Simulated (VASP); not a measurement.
These are PBE GGA with D3 dispersion (Becke-Johnson damping), VASP's PBE PAW potentials (set 64) (plane waves; VASP) values and carry that method's errors.

The input files of a VASP run:

**KPOINTS**
```
k-points along high-symmetry lines
15
Line-mode
Reciprocal
  0.000000   0.000000   0.000000 ! GAMMA
  0.000000   0.500000   0.000000 ! X

  0.000000   0.500000   0.000000 ! X
  0.500000   0.500000   0.000000 ! M

  0.500000   0.500000   0.000000 ! M
  0.000000   0.000000   0.000000 ! GAMMA

  0.000000   0.000000   0.000000 ! GAMMA
  0.500000   0.500000   0.500000 ! R

  0.500000   0.500000   0.500000 ! R
  0.000000   0.500000   0.000000 ! X

  0.500000   0.500000   0.500000 ! R
  0.500000   0.500000   0.000000 ! M
```

POSCAR:
```
CoGa
1
    2.8508706412     0.0000000000     0.0000000000
    0.0000000000     2.8508706412     0.0000000000
    0.0000000000     0.0000000000     2.8508706412
Ga Co
1 1
Direct
  0.5000000000   0.5000000000   0.5000000000
  0.0000000000   0.0000000000   0.0000000000
```

INCAR:
```
SYSTEM=CoGa
PREC=Accurate; ENCUT=520; LREAL=.FALSE.
LASPH=.TRUE.; ICHARG=11
EDIFF=1E-7; NELM=100; ALGO=Normal
LMAXMIX=4
ISMEAR=0; SIGMA=0.05
GGA=PE; IVDW=12
LWAVE=.FALSE.; LCHARG=.FALSE.; LORBIT=11
```

POTCAR, in this order: Ga_d Co (PBE.64 set). Program: vasp_std. Read from the step before: CHGCAR.

What VASP printed:

**OUTCAR**
```
 ion  position               nearest neighbor table
   1  0.500  0.500  0.500-   2 2.47   2 2.47   2 2.47   2 2.47   2 2.47   2 2.47   2 2.47   2 2.47
  LATTYP: Found a simple cubic cell.
 ALAT       =     2.8508706412
 Subroutine PRICEL returns:
 Original cell was already a primitive cell.
 Subroutine GETGRP returns: Found 48 space group operations
The static configuration has the point symmetry O_h .
The dynamic configuration has the point symmetry O_h .
 Subroutine INISYM returns: Found 48 space group operations
   k-points           NKPTS =     90   k-points in BZ     NKDIM =     90   number of bands    NBANDS=     15
   number of dos      NEDOS =    301   number of ions     NIONS =      2
   total plane-waves  NPLWV =  13824
   dimension x,y,z NGX =    24 NGY =   24 NGZ =   24
   dimension x,y,z NGXF=    48 NGYF=   48 NGZF=   48
   ions per type =               1   1
   PREC   = accura    normal or accurate (medium, high low for compatibility)
   ISTART =      0    job   : 0-new  1-cont  2-samecut
   ICHARG =     11    charge: 1-file 2-atom 10-const
   ISPIN  =      1    spin polarized calculation?
   LNONCOLLINEAR =      F non collinear calculations
   LSORBIT =      F    spin-orbit coupling
   INIWAV =      1    electr: 0-lowe 1-rand  2-diag
   ENCUT  =  520.0 eV  38.22 Ry    6.18 a.u.   5.30  5.30  5.30*2*pi/ulx,y,z
   NELM   =    100;   NELMIN=  2; NELMDL= -5     # of ELM steps
...
```

### OSZICAR
```
       N       E                     dE             d eps       ncg     rms          rms(c)
DAV:   1     0.100558925640E+03    0.10056E+03   -0.11068E+04  2804   0.267E+03
DAV:   2    -0.442224421171E+01   -0.10498E+03   -0.10211E+03  2798   0.359E+02
DAV:   3    -0.928763652918E+01   -0.48654E+01   -0.48379E+01  3337   0.817E+01
DAV:   4    -0.935826877539E+01   -0.70632E-01   -0.70616E-01  3665   0.895E+00
DAV:   5    -0.936017125722E+01   -0.19025E-02   -0.19025E-02  3450   0.122E+00
DAV:   6    -0.936026473978E+01   -0.93483E-04   -0.93484E-04  4008   0.202E-01
DAV:   7    -0.936026569894E+01   -0.95916E-06   -0.95899E-06  3507   0.216E-02
DAV:   8    -0.936026571496E+01   -0.16022E-07   -0.14679E-07  2993   0.264E-03
   1 F= -.10248699E+02 E0= -.10247222E+02  d E =-.295319E-02
```

File OUTCAR:
```
 val. band max:       10.2349246699   @ k =   0.2500   0.5000   0.0000

 cond. band min:      10.2580785927   @ k =   0.2143   0.5000   0.0000



 k-point     1 :       0.0000    0.0000    0.0000
  band No.  band energies     occupation
      1      -5.0539      2.00000
      2      -5.0539      2.00000
      3      -4.6787      2.00000
      4      -4.6787      2.00000
      5      -4.6787      2.00000
      6      -2.1383      2.00000
      7       7.5275      2.00000
      8       7.5275      2.00000
      9       9.4159      2.00000
     10       9.4159      2.00000
     11       9.4159      2.00000
     12      15.4892      0.00000
     13      15.4892      0.00000
     14      15.4892      0.00000
     15      21.4170      0.00000

 k-point     2 :       0.0000    0.0357    0.0000
  band No.  band energies     occupation
      1      -5.0531      2.00000
      2      -5.0502      2.00000
      3      -4.6800      2.00000
      4      -4.6800      2.00000
      5      -4.6784      2.00000
      6      -2.1137      2.00000
      7       7.5239      2.00000
      8       7.5303      2.00000
      9       9.3984      2.00000
     10       9.3984      2.00000
     11       9.4159      2.00000
     12      15.2790      0.00000
     13      15.5338      0.00000
     14      15.5338      0.00000
     15      21.4212      0.00000

 k-point     3 :       0.0000    0.0714    0.0000
  band No.  band energies     occupation
      1      -5.0509      2.00000
      2      -5.0394      2.00000
      3      -4.6840      2.00000
      4      -4.6840      2.00000
      5      -4.6775      2.00000
      6      -2.0398      2.00000
      7       7.5106      2.00000
      8       7.5384      2.00000
      9       9.3477      2.00000
     10       9.3477      2.00000
     11       9.4161      2.00000
     12      14.7348      0.00000
     13      15.6659      0.00000
     14      15.6659      0.00000
     15      21.4333      0.00000

...
```

The density is held fixed in this step, so its total energy and stress have no physical meaning.

The compound is CoGa in the CsCl type structure, a metal in this run: the small distance between the printed "val. band max" and "cond. band min" comes from the spacing of the k-points along the path and is no band gap. It was relaxed first. The run is not spin-polarised, so no magnetic state was tried.
